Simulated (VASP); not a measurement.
# CaMg2PN (P3m1) in VASP: a series of runs

The runs below take CaMg2PN through single point, relaxation of cell and atoms, with PBEsol.

Program: VASP 6.6.1. These are calculated values, not measurements. Logs are shortened: lines on timing, memory, paths and dates and some standing lists are left out, and cuts for length are marked.

### Step 1. The cell of the first run

Symmetry: P3m1, No. 156, trigonal system. The conventional cell has a = 3.894 Å, b = 3.894 Å, c = 6.469 Å, α = 90.00°, β = 90.00°, γ = 120.00°. Ca (site symmetry 3m) has 3 N at 2.78 Å and 3 P at 2.82 Å and 6 Mg at 3.05 to 3.50 Å within 3.7 Å. Within 3.1 Å of Mg (site symmetry 3m) lie 3 N at 2.29 Å and 1 P at 2.71 Å and 3 Mg at 2.83 Å and 3 Ca at 3.05 Å. Within 2.9 Å of Mg (site symmetry 3m) lie 1 N at 2.16 Å and 3 P at 2.45 Å and 3 Mg at 2.83 Å. Within 3.2 Å of P (site symmetry 3m) lie 4 Mg at 2.45 to 2.71 Å and 3 Ca at 2.82 Å. N (site symmetry 3m) has 4 Mg at 2.16 to 2.29 Å and 3 Ca at 2.78 Å within 2.9 Å.

### Step 2. Single point, PBEsol

Contents of INCAR:

```
SYSTEM = CaMg2PN
PREC = Accurate
ENCUT = 520
EDIFF = 1E-6
ISMEAR = 0
SIGMA = 0.01
LREAL = .False.
LASPH = .True.
NELM = 100
ALGO = Normal
ISIF = 2
LWAVE = .False.
LCHARG = .False.
GGA = PS
NBANDS = 20
```

Contents of KPOINTS:

```
Automatic mesh
0
Gamma
  9 9 4
  0 0 0
```

Contents of POSCAR:

```
CaMg2PN
1.0
    3.8940140477      0.0000000000      0.0000000000
   -1.9470070238      3.3723150880      0.0000000000
    0.0000000000      0.0000000000      6.4686956691
Ca Mg P N
1 2 1 1
Direct
    0.0000000000      0.0000000000      0.5211152928
    0.3333333333      0.6666666667      0.8400774418
    0.6666666667      0.3333333333      0.1067757230
    0.3333333333      0.6666666667      0.2587384719
    0.6666666667      0.3333333333      0.7732930704
```

Potentials or basis: VASP PAW PBE potentials, release 64 (Ca_sv, Mg, P, N).

Started as:

```
> cat potpaw_PBE.64/Ca_sv/POTCAR potpaw_PBE.64/Mg/POTCAR potpaw_PBE.64/P/POTCAR potpaw_PBE.64/N/POTCAR > POTCAR
> mpirun -np 1 vasp_std > vasp.out
```

OUTCAR:

```text
SYSTEM = CaMg2PN
   PREC = Accurate
   ENCUT = 520
   EDIFF = 1E-6
   ISMEAR = 0
   LREAL = .False.
   LASPH = .True.
   NELM = 100
   ISIF = 2
   GGA = PS

 ion  position               nearest neighbor table
   1  0.000  0.000  0.521-   4 2.82   4 2.82   4 2.82   2 3.05   2 3.05   2 3.05
   2  0.333  0.667  0.840-   5 2.29   5 2.29   5 2.29   4 2.71   3 2.83   3 2.83   3 2.83   1 3.05
                             1 3.05   1 3.05
   3  0.667  0.333  0.107-   5 2.16   4 2.45   4 2.45   4 2.45   2 2.83   2 2.83   2 2.83
   4  0.333  0.667  0.259-   3 2.45   3 2.45   3 2.45   2 2.71   1 2.82   1 2.82   1 2.82
   5  0.667  0.333  0.773-   3 2.16   2 2.29   2 2.29   2 2.29

  LATTYP: Found a hexagonal cell.
 ALAT       =     3.8940140477
 C/A-ratio  =     1.6611896079

  Lattice vectors:

 A1 = (   3.8940140477,   0.0000000000,   0.0000000000)
 A2 = (  -1.9470070238,   3.3723150880,   0.0000000000)
 A3 = (   0.0000000000,   0.0000000000,   6.4686956691)

Analysis of symmetry for initial positions (statically):
=====================================================================
 Subroutine PRICEL returns:
 Original cell was already a primitive cell.

 Routine SETGRP: Setting up the symmetry group for a
 hexagonal supercell.

 Subroutine GETGRP returns: Found  6 space group operations
 (whereof  6 operations were pure point group operations)
 out of a pool of 24 trial point group operations.

The static configuration has the point symmetry C_3v.

Analysis of symmetry for dynamics (positions and initial velocities):
=====================================================================
 Subroutine PRICEL returns:
 Original cell was already a primitive cell.

 Routine SETGRP: Setting up the symmetry group for a
 hexagonal supercell.

 Subroutine GETGRP returns: Found  6 space group operations
 (whereof  6 operations were pure point group operations)
 out of a pool of 24 trial point group operations.

The dynamic configuration has the point symmetry C_3v.

 Subroutine INISYM returns: Found  6 space group operations
 (whereof  6 operations are pure point group operations),
 and found     1 'primitive' translations

----------------------------------------------------------------------------------------

                                     Primitive cell

  volume of cell :      84.9459

  direct lattice vectors                    reciprocal lattice vectors
     3.894014048  0.000000000  0.000000000     0.256804415  0.148266098  0.000000000
    -1.947007024  3.372315088  0.000000000     0.000000000  0.296532196  0.000000000
     0.000000000  0.000000000  6.468695669     0.000000000  0.000000000  0.154590670

  length of vectors
     3.894014048  3.894014048  6.468695669     0.296532196  0.296532196  0.154590670

  position of ions in fractional coordinates (direct lattice)
     0.000000000  0.000000000  0.521115293
     0.333333333  0.666666667  0.840077442
     0.666666667  0.333333333  0.106775723
     0.333333333  0.666666667  0.258738472
     0.666666667  0.333333333  0.773293070

  ion indices of the primitive-cell ions
   primitive index   ion index
                 1           1
                 2           2
                 3           3
                 4           4
                 5           5

----------------------------------------------------------------------------------------

 KPOINTS: Automatic mesh

Automatic generation of k-mesh.
 Grid dimensions read from file:
 generate k-points for:    9    9    4

 Generating k-lattice:

  Cartesian coordinates                     Fractional coordinates (reciprocal lattice)
     0.028533824  0.016474011  0.000000000     0.111111111  0.000000000  0.000000000
     0.000000000  0.032948022  0.000000000     0.000000000  0.111111111  0.000000000
     0.000000000  0.000000000  0.038647668     0.000000000  0.000000000  0.250000000

  Length of vectors
     0.032948022  0.032948022  0.038647668

  Shift w.r.t. Gamma in fractional coordinates (k-lattice)
     0.000000000  0.000000000  0.000000000

 Subroutine IBZKPT returns following result:
 ===========================================

 Found     43 irreducible k-points:

 Following reciprocal coordinates:
            Coordinates               Weight
  0.000000  0.000000  0.000000      1.000000
  0.111111 -0.000000  0.000000      6.000000
  0.222222 -0.000000  0.000000      6.000000
  0.333333  0.000000  0.000000      6.000000
  0.444444 -0.000000  0.000000      6.000000
  0.111111  0.111111  0.000000      6.000000
[... 16 lines left out ...]
  0.222222  0.111111  0.250000     12.000000
 -0.111111  0.333333  0.250000     12.000000
 [... further k-points ...]
   k-points           NKPTS =     43   k-points in BZ     NKDIM =     43   number of bands    NBANDS=     20
   number of dos      NEDOS =    301   number of ions     NIONS =      5
   total plane-waves  NPLWV =  43200
   dimension x,y,z NGX =    30 NGY =   30 NGZ =   48
   dimension x,y,z NGXF=    60 NGYF=   60 NGZF=   96
   ions per type =               1   2   1   1
   NGX,Y,Z   is equivalent  to a cutoff of  12.81, 12.81, 12.34 a.u.
   NGXF,Y,Z  is equivalent  to a cutoff of  25.62, 25.62, 24.67 a.u.
 SYSTEM =  CaMg2PN
   PREC   = accura    normal or accurate (medium, high low for compatibility)
   ISTART =      0    job   : 0-new  1-cont  2-samecut
   ICHARG =      2    charge: 1-file 2-atom 10-const
   ISPIN  =      1    spin polarized calculation?
   LNONCOLLINEAR =      F non collinear calculations
   LSORBIT =      F    spin-orbit coupling
   LASPH  =      T    aspherical Exc in radial PAW
   ENCUT  =  520.0 eV  38.22 Ry    6.18 a.u.   7.24  7.24 12.03*2*pi/ulx,y,z
   NELM   =    100;   NELMIN=  2; NELMDL= -5     # of ELM steps
   EDIFF  = 0.1E-05   stopping-criterion for ELM
   LREAL  =      F    real-space projection
   EDIFFG = 0.1E-04   stopping-criterion for IOM
   NSW    =      0    number of steps for IOM
   IBRION =     -1    ionic relax: 0-MD 1-quasi-New 2-CG
   NFREE  =      0    steps in history (QN), initial steepest desc. (CG)
   ISIF   =      2    stress and relaxation
   ISYM   =      2    0-nonsym 1-usesym 2-fastsym
   POTIM  = 0.5000    time-step for ionic-motion
   TEBEG  =    0.0;   TEEND  =   0.0 temperature during run
   PSTRESS=    0.0 pullay stress
   NELECT =      24.0000    total number of electrons
   NUPDOWN=      -1.0000    fix difference up-down
   EMIN   =  10.00;   EMAX   =-10.00  energy-range for DOS
   EFERMI =   0.00;   METHOD = LEGACY
   ISMEAR =     0;   SIGMA  =   0.01  broadening in eV -4-tet -1-fermi 0-gaus
   EFERMI_NEDOS =   21; number of points for ismear=-14 and -15
   IALGO  =     38    algorithm
   IMIX   =      4    mixing-type and parameters
     AMIX     =   0.40;   BMIX     =  1.00
     AMIX_MAG =   1.60;   BMIX_MAG =  1.00
  volume/ion in A,a.u.               =      16.99       114.65
  Fermi-wavevector in a.u.,A,eV,Ry     =   1.074231  2.030003 15.700753  1.153973
  Thomas-Fermi vector in A             =   2.210054
   LORBIT       =      0    0 simple, 1 ext, 2 COOP (PROOUT), +10 PAW based schemes
   GGA     = PS    functional components
   LHFCALC =     F    Hartree Fock is set to
   AEXX    =    0.0000 exact exchange contribution
   IVDW    =     0    specifies the selected vdW correction
   LEPSILON=     F    determine dielectric tensor
   LRPA    =     F    only Hartree local field effects (RPA)
 non-spin polarized calculation
 Gauss-broadening in eV      SIGMA  =   0.01
  energy-cutoff  :      520.00
  volume of cell :       84.95
 maximum number of plane-waves:      2304
 NGX is ok and might be reduce to    30
   NGX = 15   NGY = 15   NGZ = 25

 number of electron      23.9999995 magnetization

 Free energy of the ion-electron system (eV)
  ---------------------------------------------------
  ext. energy  EPLUGINS =         0.00000000
  ---------------------------------------------------
  free energy    TOTEN  =       -23.80852271 eV

  energy without entropy =      -23.80852271  energy(sigma->0) =      -23.80852271

 E-fermi :   3.8649     XC(G=0):  -9.8053

 val. band max:        3.7934237101   @ k =   0.0000   0.0000   0.0000
 cond. band min:       4.5797227011   @ k =   0.0000   0.0000   0.0000
 fundamental gap:      0.7862989909
 Fermi energy:         3.8648947803

 k-point     1 :       0.0000    0.0000    0.0000
  band No.  band energies     occupation
      1     -36.0064      2.00000
      2     -17.2088      2.00000
      3     -17.0811      2.00000
      4     -17.0811      2.00000
      5      -8.9728      2.00000
      6      -6.0984      2.00000
[... 12 lines left out ...]
     19       8.4453      0.00000
     20      10.2427      0.00000

 k-point     2 :       0.1111   -0.0000    0.0000
  band No.  band energies     occupation
      1     -36.0049      2.00000
      2     -17.2039      2.00000
      3     -17.1005      2.00000
      4     -17.0852      2.00000
      5      -8.9253      2.00000
      6      -6.0236      2.00000
[... 12 lines left out ...]
     19       9.0504      0.00000
     20       9.9232      0.00000

 k-point     3 :       0.2222   -0.0000    0.0000
  band No.  band energies     occupation
      1     -36.0013      2.00000
      2     -17.1918      2.00000
      3     -17.1488      2.00000
      4     -17.0955      2.00000
      5      -8.8048      2.00000
      6      -5.8120      2.00000
[... 12 lines left out ...]
     19       9.2998      0.00000
     20      10.7406      0.00000

 k-point     4 :       0.3333    0.0000    0.0000
  band No.  band energies     occupation
      1     -35.9973      2.00000
      2     -17.2036      2.00000
      3     -17.1771      2.00000
      4     -17.1072      2.00000
      5      -8.6671      2.00000
      6      -5.5184      2.00000
[... 12 lines left out ...]
     19       9.4111      0.00000
     20      10.3395      0.00000

 k-point     5 :       0.4444   -0.0000    0.0000
  band No.  band energies     occupation
      1     -35.9946      2.00000
      2     -17.2381      2.00000
      3     -17.1683      2.00000
      4     -17.1148      2.00000
      5      -8.5769      2.00000
      6      -5.2808      2.00000
[... 12 lines left out ...]
     19       9.6122      0.00000
     20      10.1619      0.00000

 k-point     6 :       0.1111    0.1111    0.0000
  band No.  band energies     occupation
      1     -36.0024      2.00000
      2     -17.1954      2.00000
      3     -17.1326      2.00000
      4     -17.0941      2.00000
      5      -8.8414      2.00000
      6      -5.8798      2.00000
[... 12 lines left out ...]
     19       9.8503      0.00000
     20       9.8912      0.00000

 k-point     7 :       0.2222    0.1111    0.0000
  band No.  band energies     occupation
      1     -35.9986      2.00000
      2     -17.1836      2.00000
      3     -17.1785      2.00000
      4     -17.1092      2.00000
      5      -8.7126      2.00000
      6      -5.6222      2.00000
[... 12 lines left out ...]
     19       9.8311      0.00000
     20      10.4616      0.00000
[... 277 lines left out ...]
 k-point    20 :       0.4444   -0.0000    0.2500
  band No.  band energies     occupation
      1     -35.9946      2.00000
      2     -17.2380      2.00000
      3     -17.1684      2.00000
      4     -17.1148      2.00000
      5      -8.5785      2.00000
      6      -5.2617      2.00000
[... 12 lines left out ...]
     19       9.3225      0.00000
     20      10.3493      0.00000

 k-point    21 :       0.0000    0.4444    0.2500
  band No.  band energies     occupation
      1     -35.9946      2.00000
      2     -17.2380      2.00000
      3     -17.1684      2.00000
      4     -17.1148      2.00000
      5      -8.5761      2.00000
      6      -5.2769      2.00000
[... 12 lines left out ...]
     19       9.3605      0.00000
     20      10.3046      0.00000

 k-point    22 :       0.1111    0.1111    0.2500
  band No.  band energies     occupation
      1     -36.0024      2.00000
      2     -17.1959      2.00000
      3     -17.1325      2.00000
      4     -17.0941      2.00000
      5      -8.8256      2.00000
      6      -5.9221      2.00000
[... 12 lines left out ...]
     19       9.4009      0.00000
     20      10.3157      0.00000

 k-point    23 :       0.2222    0.1111    0.2500
  band No.  band energies     occupation
      1     -35.9986      2.00000
      2     -17.1837      2.00000
      3     -17.1786      2.00000
      4     -17.1092      2.00000
      5      -8.7065      2.00000
      6      -5.6315      2.00000
[... 12 lines left out ...]
     19       9.3897      0.00000
     20      10.2567      0.00000

 k-point    24 :      -0.1111    0.3333    0.2500
  band No.  band energies     occupation
      1     -35.9986      2.00000
      2     -17.1839      2.00000
      3     -17.1784      2.00000
      4     -17.1092      2.00000
      5      -8.7042      2.00000
      6      -5.6431      2.00000
[... 12 lines left out ...]
     19       9.9938      0.00000
     20      10.2776      0.00000

 [... further k-points ...]
[... 5 lines left out ...]
  --------------------------------------------------------------------------------------
  -------------------------------------------------------------------------------------
  Total        0.0303811      0.0303811      0.0321621      0.0000000      0.0000000      0.0000000
  in kB        0.5730217      0.5730217      0.6066145      0.0000000      0.0000000      0.0000000
  external PRESSURE =       0.5842193 kB  Pullay stress =       0.0000000 kB

 VOLUME and BASIS-vectors are now :
 -----------------------------------------------------------------------------
  energy-cutoff  :      520.00
  volume of cell :       84.95
      direct lattice vectors                 reciprocal lattice vectors
     3.894014048  0.000000000  0.000000000     0.256804415  0.148266098  0.000000000
    -1.947007024  3.372315088  0.000000000     0.000000000  0.296532196  0.000000000
     0.000000000  0.000000000  6.468695669     0.000000000  0.000000000  0.154590670

 POSITION                                       TOTAL-FORCE (eV/Angst)
 -----------------------------------------------------------------------------------
      0.00000      0.00000      3.37094         0.000000     -0.000000      0.016253
     -0.00000      2.24821      5.43421         0.000000     -0.000000      0.005449
      1.94701      1.12411      0.69070         0.000000     -0.000000     -0.023880
     -0.00000      2.24821      1.67370         0.000000     -0.000000     -0.023972
      1.94701      1.12411      5.00220        -0.000000      0.000000      0.026150
 -----------------------------------------------------------------------------------
    total drift:                               -0.000000      0.000000     -0.000375

  FREE ENERGIE OF THE ION-ELECTRON SYSTEM (eV)
  ---------------------------------------------------
  free  energy   TOTEN  =       -23.8085227148 eV

  energy  without entropy=      -23.8085227148  energy(sigma->0) =      -23.80852271
```

Run time: 52 s. Hardware: 1 thread of AMD EPYC 7R13 (Zen 3), shared host; peak memory 0.22 GiB.

What came out:

```yaml
Free_energy: -23.8085 eV
Pressure: 0.1 GPa
Largest_force: 0.026 eV/Å
Band_gap_on_the_k_mesh: 0.79 eV
```

Forces in eV/Å, atoms in the order of the input:
```
Ca   0.000  0.000  0.016
Mg   0.000  0.000  0.005
Mg   0.000  0.000 -0.024
P    0.000  0.000 -0.024
N    0.000  0.000  0.026
```

Caveat: the PAW data sets were made with another functional, which shifts forces and pressure a little; an odd mesh through Γ misses points on the zone boundary, where band edges can lie.

### Step 3. Relaxation of cell and atoms, PBEsol

Contents of INCAR:

```
SYSTEM = CaMg2PN
ALGO = Normal ; EDIFF = 1E-6
EDIFFG = -0.001 ; ENCUT = 600
GGA = PS ; IBRION = 2
ISIF = 3 ; ISMEAR = 0
LASPH = .True. ; LCHARG = .False.
LREAL = .False. ; LWAVE = .False.
NELM = 80 ; NSW = 80
PREC = Accurate ; SIGMA = 0.01
```

Contents of KPOINTS:

```
k-points
0
Gamma
  9 9 4
  0 0 0
```

Contents of POSCAR:

```
CaMg2PN
1.0
    3.8941991653      0.0000000000      0.0000000000
   -1.9470995826      3.3724754046      0.0000000000
    0.0000000000      0.0000000000      6.4687819553
Ca Mg P N
1 2 1 1
Direct
    0.0000000000      0.0000000000      0.5211319505
    0.3333333333      0.6666666667      0.8400820961
    0.6666666667      0.3333333333      0.1067304055
    0.3333333333      0.6666666667      0.2587383814
    0.6666666667      0.3333333333      0.7733171665
```

Potentials or basis: VASP PAW PBE potentials, release 64 (Ca_sv, Mg, P, N).

Started as:

```
> cat potpaw_PBE.64/Ca_sv/POTCAR potpaw_PBE.64/Mg/POTCAR potpaw_PBE.64/P/POTCAR potpaw_PBE.64/N/POTCAR > POTCAR
> mpirun -np 1 vasp_std > vasp.out
```

Run time: 2.8 min. Hardware: 1 thread of AMD EPYC 7R13 (Zen 3), shared host; peak memory 0.26 GiB.

The run converged. Its results:

```
Free energy                           : -23.8114 eV
Relaxed volume                        : 17.01 Å³/atom
Relaxed cell                          : a = 3.894 Å, b = 3.894 Å, c = 6.474 Å, α = 90.00°, β = 90.00°, γ = 120.00°
Space group after relaxing (to 0.1 Å) : P3m1 (No. 156)
Energy gained by relaxing             : 0.0 meV/atom
Ionic steps                           : 8
Pressure after relaxing               : 0.0 GPa
Band gap on the k mesh                : 0.78 eV
```

The path:
```
step  energy change (eV)  largest force (eV/Å)  pressure (GPa)  volume (Å³)
   1              0.0000                0.0248            0.03        84.96
   2             -0.0001                0.0143            0.02        84.99
   3             -0.0001                0.0106           -0.01        85.03
   4             -0.0001                0.0104           -0.02        85.03
   5             -0.0001                0.0053            0.01        85.01
   6             -0.0001                0.0035            0.02        85.00
   7             -0.0001                0.0012            0.00        85.03
   8             -0.0001                0.0010            0.00        85.03
```

Final structure:
```cif
data_structure
_symmetry_space_group_name_H-M 'P 1'
_symmetry_Int_Tables_number 1
_cell_length_a 3.8942
_cell_length_b 3.8942
_cell_length_c 6.4741
_cell_angle_alpha 90.000
_cell_angle_beta 90.000
_cell_angle_gamma 120.000
_cell_volume 85.03
loop_
_atom_site_label
_atom_site_type_symbol
_atom_site_fract_x
_atom_site_fract_y
_atom_site_fract_z
_atom_site_occupancy
Ca1 Ca 0.00000 0.00000 0.52123 1
Mg1 Mg 0.33333 0.66667 0.84038 1
Mg2 Mg 0.66667 0.33333 0.10641 1
P1 P 0.33333 0.66667 0.25825 1
N1 N 0.66667 0.33333 0.77374 1
```

Levels at points of the mesh, in eV from the valence-band top:
```csv
k point,band 9,band 10,band 11,band 12,band 13,band 14,band 15,band 16
"(0.00, 0.00, 0.00)",-1.56,-0.51,0.00,0.00,0.78,3.27,3.76,3.76
"(0.00, 0.00, 0.50)",-1.50,-1.50,-0.15,-0.15,2.25,3.38,3.56,3.56
```

Caveat: the PAW data sets were made with another functional, which shifts forces and pressure a little; an odd mesh through Γ misses points on the zone boundary, where band edges can lie.
